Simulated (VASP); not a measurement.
# NiSe2 (Fm-3m) in VASP: a series of runs

The runs below take NiSe2 through single point, relaxation of cell and atoms, with PBE.

Everything below comes from runs of VASP 6.6.1. Logs are shortened: lines on timing, memory, paths and dates and some standing lists are left out, and cuts for length are marked.

## 1. The cell of the first run

Symmetry: Fm-3m, No. 225, cubic system. Conventional cell: a = 6.035 Å, b = 6.035 Å, c = 6.035 Å, α = 90.00°, β = 90.00°, γ = 90.00°. Within 3.4 Å of Ni (site symmetry m-3m) lie 8 Se at 2.61 Å. Within 3.4 Å of Se (site symmetry -43m) lie 4 Ni at 2.61 Å and 6 Se at 3.02 Å.

## 2. Single point, PBE

Contents of INCAR:

```
SYSTEM = NiSe2
PREC     = Accurate       ! precision mode
ENCUT    = 600            ! plane-wave cutoff, eV
EDIFF    = 1E-6           ! SCF threshold, eV
ISMEAR   = -1             ! smearing method
SIGMA    = 0.02           ! smearing width, eV
LREAL    = .False.        ! projectors in reciprocal space
LASPH    = .True.         ! aspherical terms in the spheres
NELM     = 120            ! most SCF steps
ALGO     = Normal         ! electronic algorithm
ISIF     = 2              ! what is computed and relaxed
LWAVE    = .False.        ! write WAVECAR
LCHARG   = .False.        ! write CHGCAR
GGA      = PE             ! functional
NBANDS   = 18             ! bands
GGA_COMPAT= .False.
```

Contents of KPOINTS:

```
Automatic mesh
0
Gamma
  6 6 6
  0 0 0
```

Contents of POSCAR:

```
NiSe2
1.0
    0.0000000000      3.0173250706      3.0173250706
    3.0173250706      0.0000000000      3.0173250706
    3.0173250706      3.0173250706      0.0000000000
Ni Se
1 2
Direct
    0.0000000000      0.0000000000      0.0000000000
    0.2500000000      0.2500000000      0.2500000000
    0.7500000000      0.7500000000      0.7500000000
```

Potentials or basis: VASP PAW PBE potentials, release 64 (Ni, Se).

Started as:

```
> cat potpaw_PBE.64/Ni/POTCAR potpaw_PBE.64/Se/POTCAR > POTCAR
> mpirun -np 1 vasp_std > vasp.out
```

OUTCAR:

```text
SYSTEM = NiSe2
   PREC = Accurate
   ENCUT = 600
   EDIFF = 1E-6
   ISMEAR = -1
   LREAL = .False.
   LASPH = .True.
   NELM = 120
   ISIF = 2
   GGA = PE

 ion  position               nearest neighbor table
   1  0.000  0.000  0.000-   3 2.61   3 2.61   3 2.61   2 2.61   3 2.61   2 2.61   2 2.61   2 2.61

   2  0.250  0.250  0.250-   1 2.61   1 2.61   1 2.61   1 2.61
   3  0.750  0.750  0.750-   1 2.61   1 2.61   1 2.61   1 2.61

  LATTYP: Found a face centered cubic cell.
 ALAT       =     6.0346501412

  Lattice vectors:

 A1 = (   0.0000000000,   3.0173250706,   3.0173250706)
 A2 = (   3.0173250706,   0.0000000000,   3.0173250706)
 A3 = (   3.0173250706,   3.0173250706,   0.0000000000)

Analysis of symmetry for initial positions (statically):
=====================================================================
 Subroutine PRICEL returns:
 Original cell was already a primitive cell.

 Routine SETGRP: Setting up the symmetry group for a
 face centered cubic supercell.

 Subroutine GETGRP returns: Found 48 space group operations
 (whereof 48 operations were pure point group operations)
 out of a pool of 48 trial point group operations.

The static configuration has the point symmetry O_h .

Analysis of symmetry for dynamics (positions and initial velocities):
=====================================================================
 Subroutine PRICEL returns:
 Original cell was already a primitive cell.

 Routine SETGRP: Setting up the symmetry group for a
 face centered cubic supercell.

 Subroutine GETGRP returns: Found 48 space group operations
 (whereof 48 operations were pure point group operations)
 out of a pool of 48 trial point group operations.

The dynamic configuration has the point symmetry O_h .

 Subroutine INISYM returns: Found 48 space group operations
 (whereof 48 operations are pure point group operations),
 and found     1 'primitive' translations

----------------------------------------------------------------------------------------

                                     Primitive cell

  volume of cell :      54.9410

  direct lattice vectors                    reciprocal lattice vectors
     0.000000000  3.017325071  3.017325071    -0.165709689  0.165709689  0.165709689
     3.017325071  0.000000000  3.017325071     0.165709689 -0.165709689  0.165709689
     3.017325071  3.017325071  0.000000000     0.165709689  0.165709689 -0.165709689

  length of vectors
     4.267142037  4.267142037  4.267142037     0.287017601  0.287017601  0.287017601

  position of ions in fractional coordinates (direct lattice)
     0.000000000  0.000000000  0.000000000
     0.250000000  0.250000000  0.250000000
     0.750000000  0.750000000  0.750000000

  ion indices of the primitive-cell ions
   primitive index   ion index
                 1           1
                 2           2
                 3           3

----------------------------------------------------------------------------------------

 KPOINTS: Automatic mesh

Automatic generation of k-mesh.
 Grid dimensions read from file:
 generate k-points for:    6    6    6

 Generating k-lattice:

  Cartesian coordinates                     Fractional coordinates (reciprocal lattice)
    -0.027618282  0.027618282  0.027618282     0.166666667  0.000000000  0.000000000
     0.027618282 -0.027618282  0.027618282     0.000000000  0.166666667  0.000000000
     0.027618282  0.027618282 -0.027618282     0.000000000  0.000000000  0.166666667

  Length of vectors
     0.047836267  0.047836267  0.047836267

  Shift w.r.t. Gamma in fractional coordinates (k-lattice)
     0.000000000  0.000000000  0.000000000

 Subroutine IBZKPT returns following result:
 ===========================================

 Found     16 irreducible k-points:

 Following reciprocal coordinates:
            Coordinates               Weight
  0.000000  0.000000  0.000000      1.000000
  0.166667  0.000000  0.000000      8.000000
  0.333333  0.000000  0.000000      8.000000
  0.500000  0.000000  0.000000      4.000000
  0.166667  0.166667  0.000000      6.000000
  0.333333  0.166667  0.000000     24.000000
[... 8 lines left out ...]
 -0.333333  0.333333  0.166667     24.000000
 -0.333333  0.500000  0.166667     12.000000
   k-points           NKPTS =     16   k-points in BZ     NKDIM =     16   number of bands    NBANDS=     18
   number of dos      NEDOS =    301   number of ions     NIONS =      3
   total plane-waves  NPLWV =  46656
   dimension x,y,z NGX =    36 NGY =   36 NGZ =   36
   dimension x,y,z NGXF=    72 NGYF=   72 NGZF=   72
   ions per type =               1   2
   NGX,Y,Z   is equivalent  to a cutoff of  14.03, 14.03, 14.03 a.u.
   NGXF,Y,Z  is equivalent  to a cutoff of  28.05, 28.05, 28.05 a.u.
 SYSTEM =  NiSe2
   PREC   = accura    normal or accurate (medium, high low for compatibility)
   ISTART =      0    job   : 0-new  1-cont  2-samecut
   ICHARG =      2    charge: 1-file 2-atom 10-const
   ISPIN  =      1    spin polarized calculation?
   LNONCOLLINEAR =      F non collinear calculations
   LSORBIT =      F    spin-orbit coupling
   LASPH  =      T    aspherical Exc in radial PAW
   ENCUT  =  600.0 eV  44.10 Ry    6.64 a.u.   8.52  8.52  8.52*2*pi/ulx,y,z
   NELM   =    120;   NELMIN=  2; NELMDL= -5     # of ELM steps
   EDIFF  = 0.1E-05   stopping-criterion for ELM
   LREAL  =      F    real-space projection
   EDIFFG = 0.1E-04   stopping-criterion for IOM
   NSW    =      0    number of steps for IOM
   IBRION =     -1    ionic relax: 0-MD 1-quasi-New 2-CG
   NFREE  =      0    steps in history (QN), initial steepest desc. (CG)
   ISIF   =      2    stress and relaxation
   ISYM   =      2    0-nonsym 1-usesym 2-fastsym
   POTIM  = 0.5000    time-step for ionic-motion
   TEBEG  =    0.0;   TEEND  =   0.0 temperature during run
   PSTRESS=    0.0 pullay stress
   NELECT =      22.0000    total number of electrons
   NUPDOWN=      -1.0000    fix difference up-down
   EMIN   =  10.00;   EMAX   =-10.00  energy-range for DOS
   EFERMI =   0.00;   METHOD = LEGACY
   ISMEAR =    -1;   SIGMA  =   0.02  broadening in eV -4-tet -1-fermi 0-gaus
   EFERMI_NEDOS =   21; number of points for ismear=-14 and -15
   IALGO  =     38    algorithm
   IMIX   =      4    mixing-type and parameters
     AMIX     =   0.40;   BMIX     =  1.00
[... 22 lines left out ...]
  ext. energy  EPLUGINS =         0.00000000
  ---------------------------------------------------
  free energy    TOTEN  =       -12.31168572 eV

  energy without entropy =      -12.30406054  energy(sigma->0) =      -12.30787313

 E-fermi :   6.2182     XC(G=0): -10.6609

 val. band max:        6.1966382718   @ k =   0.3333   0.0000   0.0000
 cond. band min:       6.2265154610   @ k =   0.3333   0.1667   0.0000
 fundamental gap:      0.0298771892
 Fermi energy:         6.2182187836

 k-point     1 :       0.0000    0.0000    0.0000
  band No.  band energies     occupation
      1      -9.7515      2.00000
      2      -5.0655      2.00000
      3       1.1108      2.00000
      4       1.1108      2.00000
      5       1.1108      2.00000
      6       4.1899      2.00000
[... 10 lines left out ...]
     17      10.0407      0.00000
     18      13.3805      0.00000

 k-point     2 :       0.1667    0.0000    0.0000
  band No.  band energies     occupation
      1      -9.5048      2.00000
      2      -5.5173      2.00000
      3       1.2406      2.00000
      4       1.2406      2.00000
      5       1.5385      2.00000
      6       3.9580      2.00000
[... 10 lines left out ...]
     17      11.7055      0.00000
     18      14.3159      0.00000

 k-point     3 :       0.3333    0.0000    0.0000
  band No.  band energies     occupation
      1      -8.8009      2.00000
      2      -6.5572      2.00000
      3       1.6061      2.00000
      4       1.6061      2.00000
      5       2.1344      2.00000
      6       3.0875      2.00000
[... 10 lines left out ...]
     17      14.1444      0.00000
     18      16.5648      0.00000

 k-point     4 :       0.5000    0.0000    0.0000
  band No.  band energies     occupation
      1      -7.8174      2.00000
      2      -7.6839      2.00000
      3       1.9449      2.00000
      4       1.9449      2.00000
      5       1.9723      2.00000
      6       2.8863      2.00000
[... 10 lines left out ...]
     17      13.9081      0.00000
     18      16.0973      0.00000

 k-point     5 :       0.1667    0.1667    0.0000
  band No.  band energies     occupation
      1      -9.4290      2.00000
      2      -5.5877      2.00000
      3       0.9796      2.00000
      4       0.9796      2.00000
      5       2.2314      2.00000
      6       2.8425      2.00000
[... 10 lines left out ...]
     17      11.3242      0.00000
     18      13.5823      0.00000

 k-point     6 :       0.3333    0.1667    0.0000
  band No.  band energies     occupation
      1      -8.9014      2.00000
      2      -6.2776      2.00000
      3       1.0079      2.00000
      4       1.0202      2.00000
      5       1.4366      2.00000
      6       3.2559      2.00000
[... 10 lines left out ...]
     17      13.3250      0.00000
     18      14.7420      0.00000

 k-point     7 :       0.5000    0.1667    0.0000
  band No.  band energies     occupation
      1      -8.0280      2.00000
      2      -7.2886      2.00000
      3       0.5216      2.00000
      4       1.1969      2.00000
      5       1.3988      2.00000
      6       3.3077      2.00000
[... 10 lines left out ...]
     17      14.5879      0.00000
     18      16.4589      0.00000

 k-point     8 :      -0.3333    0.1667    0.0000
  band No.  band energies     occupation
      1      -8.3215      2.00000
      2      -6.9977      2.00000
      3       0.3450      2.00000
      4       1.6923      2.00000
      5       2.0653      2.00000
      6       2.5532      2.00000
[... 10 lines left out ...]
     17      14.5429      0.00000
     18      15.2423      0.00000
[... 61 lines left out ...]
     17      15.2714      0.00000
     18      15.5060      0.00000

 k-point    12 :      -0.3333    0.3333    0.0000
  band No.  band energies     occupation
      1      -7.5897      2.00000
      2      -7.5067      2.00000
      3      -0.7222      2.00000
      4       0.9027      2.00000
      5       1.3100      2.00000
      6       3.0942      2.00000
[... 10 lines left out ...]
     17      14.9609      0.00000
     18      16.2762      0.00000

 k-point    13 :       0.5000    0.5000    0.0000
  band No.  band energies     occupation
      1      -8.0747      2.00000
      2      -6.6656      2.00000
      3      -1.4087      2.00000
      4       0.5904      2.00000
      5       0.5904      2.00000
      6       3.6832      2.00000
[... 10 lines left out ...]
     17      16.1821      0.00000
     18      16.3111      0.00000

 k-point    14 :       0.5000    0.3333    0.1667
  band No.  band energies     occupation
      1      -8.3239      2.00000
      2      -6.8094      2.00000
      3       0.0377      2.00000
      4       0.3693      2.00000
      5       1.7448      2.00000
      6       3.2231      2.00000
[... 10 lines left out ...]
     17      14.4919      0.00000
     18      15.4602      0.00000

 k-point    15 :      -0.3333    0.3333    0.1667
  band No.  band energies     occupation
      1      -7.5678      2.00000
      2      -7.5298      2.00000
      3      -0.4280      2.00000
      4       0.0374      2.00000
      5       2.3882      2.00000
      6       2.6590      2.00000
[... 10 lines left out ...]
     17      15.5093      0.00000
     18      15.6526      0.00000

 k-point    16 :      -0.3333    0.5000    0.1667
  band No.  band energies     occupation
      1      -7.7925      2.00000
      2      -7.1069      2.00000
      3      -1.0925      2.00000
      4      -0.0272      2.00000
      5       1.6463      2.00000
      6       3.2984      2.00000
[... 10 lines left out ...]
     17      15.5478      0.00000
     18      17.0288      0.00000

------------------------ aborting loop because EDIFF is reached ----------------------------------------

  FORCE on cell =-STRESS in cart. coord.  units (eV):
  Direction    XX          YY          ZZ          XY          YZ          ZX
  --------------------------------------------------------------------------------------
  -------------------------------------------------------------------------------------
  Total        0.0078465      0.0078465      0.0078465      0.0000000      0.0000000     -0.0000000
  in kB        0.2288174      0.2288174      0.2288174      0.0000000      0.0000000     -0.0000000
  external PRESSURE =       0.2288174 kB  Pullay stress =       0.0000000 kB

 VOLUME and BASIS-vectors are now :
 -----------------------------------------------------------------------------
  energy-cutoff  :      600.00
  volume of cell :       54.94
      direct lattice vectors                 reciprocal lattice vectors
     0.000000000  3.017325071  3.017325071    -0.165709689  0.165709689  0.165709689
     3.017325071  0.000000000  3.017325071     0.165709689 -0.165709689  0.165709689
     3.017325071  3.017325071  0.000000000     0.165709689  0.165709689 -0.165709689

 POSITION                                       TOTAL-FORCE (eV/Angst)
 -----------------------------------------------------------------------------------
      0.00000      0.00000      0.00000        -0.000000      0.000000     -0.000000
      1.50866      1.50866      1.50866         0.000000     -0.000000     -0.000000
      4.52599      4.52599      4.52599        -0.000000      0.000000      0.000000
 -----------------------------------------------------------------------------------
    total drift:                               -0.000000      0.000000      0.000000

  FREE ENERGIE OF THE ION-ELECTRON SYSTEM (eV)
  ---------------------------------------------------
  free  energy   TOTEN  =       -12.3116857232 eV

  energy  without entropy=      -12.3040605421  energy(sigma->0) =      -12.30787313
```

Run time: 30 s. Hardware: 1 thread of Intel Xeon (Emerald Rapids), shared host; peak memory 0.2 GiB.

What came out:

```yaml
Free_energy: -12.3117 eV
Pressure: 0.0 GPa
Band_gap_on_the_k_mesh: zero (bands 11 and 12 overlap by 1.97 eV)
```

Levels at points of the mesh, in eV from the Fermi level:
| k point | band 8 | band 9 | band 10 | band 11 | band 12 | band 13 | band 14 | band 15 |
| --- | --- | --- | --- | --- | --- | --- | --- | --- |
| (0.00, 0.00, 0.00) | -0.47 | -0.47 | -0.47 | -0.20 | -0.20 | -0.20 | 3.56 | 3.56 |
| (0.50, 0.00, 0.00) | -3.08 | -1.95 | -1.95 | -1.35 | -0.02 | -0.02 | 6.03 | 7.37 |
| (0.50, 0.50, 0.00) | -2.05 | -1.83 | -1.45 | 1.77 | 1.77 | 1.85 | 1.87 | 7.40 |

Caveat: the structure was generated, so it needn't be the stable form of NiSe2; the run has no spin polarisation.

## 3. Single point, PBE

This run uses another cell than the first one, of 18.05 Å³/atom.

Contents of INCAR:

```
ALGO = Normal
EDIFF = 1E-6
ENCUT = 600
GGA = PE
GGA_COMPAT = F
ISIF = 2
ISMEAR = -1
LASPH = T
LCHARG = F
LREAL = F
LWAVE = F
NBANDS = 18
NELM = 120
PREC = Accurate
SIGMA = 0.02
```

Contents of KPOINTS:

```
k-points
0
Gamma
  8 8 8
```

Contents of POSCAR:

```
NiSe2
1.0
    0.0000000000      3.0028279662      3.0028279662
    3.0028279662      0.0000000000      3.0028279662
    3.0028279662      3.0028279662      0.0000000000
Ni Se
1 2
Direct
    0.0000000000      0.0000000000      0.0000000000
    0.2500000000      0.2500000000      0.2500000000
    0.7500000000      0.7500000000      0.7500000000
```

Potentials or basis: VASP PAW PBE potentials, release 64 (Ni, Se).

Started as:

```
> cat potpaw_PBE.64/Ni/POTCAR potpaw_PBE.64/Se/POTCAR > POTCAR
> mpirun -np 1 vasp_std > vasp.out
```

Wall time 40 s (1 thread of Intel Xeon 8481C, shared host); peak memory 0.22 GiB.

The run converged. Its results:

```yaml
Free_energy: -12.3156 eV
Pressure: 1.3 GPa
Band_gap_on_the_k_mesh: zero (bands 11 and 12 overlap by 2.01 eV)
```

Levels at points of the mesh, in eV from the Fermi level:
```tsv
k point	band 8	band 9	band 10	band 11	band 12	band 13	band 14	band 15
(0.00, 0.00, 0.00)	-0.50	-0.50	-0.50	-0.23	-0.23	-0.23	3.48	3.48
(0.50, 0.00, 0.00)	-3.14	-2.02	-2.02	-1.39	-0.05	-0.05	6.09	7.34
(0.50, 0.50, 0.00)	-2.13	-1.90	-1.49	1.79	1.79	1.81	1.87	7.46
```

Caveat: the structure was generated, so it needn't be the stable form of NiSe2; the run has no spin polarisation.

## 4. Relaxation of cell and atoms, PBE

This run uses another cell than the first one, of 18.85 Å³/atom.

Contents of INCAR:

```
SYSTEM = NiSe2
PREC = Accurate
ENCUT = 600
EDIFF = 1E-7
ISMEAR = -1
SIGMA = 0.02
LREAL = .False.
LASPH = .True.
NELM = 120
ALGO = Normal
ISIF = 3
LWAVE = .False.
LCHARG = .False.
GGA = PE
IBRION = 2
NSW = 80
EDIFFG = -0.005
GGA_COMPAT = .False.
NELMIN = 4
```

Contents of KPOINTS:

```
Automatic mesh
0
Gamma
  6 6 6
  0 0 0
```

Contents of POSCAR:

```
NiSe2
1.0
    0.0000000000      3.0464115123      3.0464115123
    3.0464115123      0.0000000000      3.0464115123
    3.0464115123      3.0464115123      0.0000000000
Ni Se
1 2
Direct
    0.0000000000      0.0000000000      0.0000000000
    0.2500000000      0.2500000000      0.2500000000
    0.7500000000      0.7500000000      0.7500000000
```

Started as:

```
> cat potpaw_PBE.64/Ni/POTCAR potpaw_PBE.64/Se/POTCAR > POTCAR
> mpirun -np 1 vasp_std > vasp.out
```

It took 65 s on 1 thread of Intel Xeon (Emerald Rapids), shared host; peak memory 0.22 GiB.

The run converged. Its results:

- Free energy: -12.3119 eV
- Relaxed volume: 18.32 Å³/atom
- Relaxed cell: a = 4.267 Å, b = 4.267 Å, c = 4.267 Å, α = 60.00°, β = 60.00°, γ = 60.00°
- Space group after relaxing (to 0.1 Å): Fm-3m (No. 225)
- Energy gained by relaxing: 4.3 meV/atom
- Ionic steps: 3
- Pressure after relaxing: 0.0 GPa
- Band gap on the k mesh: zero (bands 11 and 12 overlap by 1.97 eV)

The path:
```
step  energy change (eV)  largest force (eV/Å)  pressure (GPa)  volume (Å³)
   1              0.0000                0.0000           -2.54        56.55
   2             -0.0093                0.0000            1.56        54.13
   3             -0.0129                0.0000           -0.01        54.95
```

Final structure:
```
Ni Se
1.0
     0.00000    3.01752    3.01752
     3.01752    0.00000    3.01752
     3.01752    3.01752    0.00000
Ni Se
1 2
Direct
  0.00000 0.00000 0.00000
  0.25000 0.25000 0.25000
  0.75000 0.75000 0.75000
```

Levels at points of the mesh, in eV from the Fermi level:
```csv
k point,band 7,band 8,band 9,band 10,band 11,band 12,band 13,band 14,band 15
"(0.00, 0.00, 0.00)",-2.03,-0.47,-0.47,-0.47,-0.20,-0.20,-0.20,3.56,3.56
"(0.50, 0.00, 0.00)",-3.33,-3.08,-1.95,-1.95,-1.35,-0.02,-0.02,6.03,7.37
"(0.50, 0.50, 0.00)",-2.53,-2.05,-1.83,-1.45,1.77,1.77,1.85,1.87,7.40
```

Caveat: the structure was generated, so it needn't be the stable form of NiSe2; the run has no spin polarisation.

## 5. Overview

| task | cell | k mesh | gap on the mesh (eV) | pressure (GPa) |
| --- | --- | --- | --- | --- |
| single point | a = 4.267 Å, angles 60.0°, 3 atoms | 6 × 6 × 6 | none | 0.0 |
| single point | a = 4.247 Å, angles 60.0°, 3 atoms | 8 × 8 × 8 | none | 1.3 |
| relaxation of cell and atoms | relaxed from a = 4.308 Å, angles 60.0°, 3 atoms | 6 × 6 × 6 | none | 0.0 |

Alike in all rows: level PBE; potentials or basis VASP PAW PBE potentials, release 64 (Ni, Se); no spin polarisation; cutoff (eV) 600; smearing fermi-dirac 0.02 eV.

Caveats: the structure was generated, so it needn't be the stable form of NiSe2; the run has no spin polarisation.

Absolute energies hang on the potentials; compare differences alone.

The gap in the log of VASP goes by the Fermi energy; the results here count the filled bands.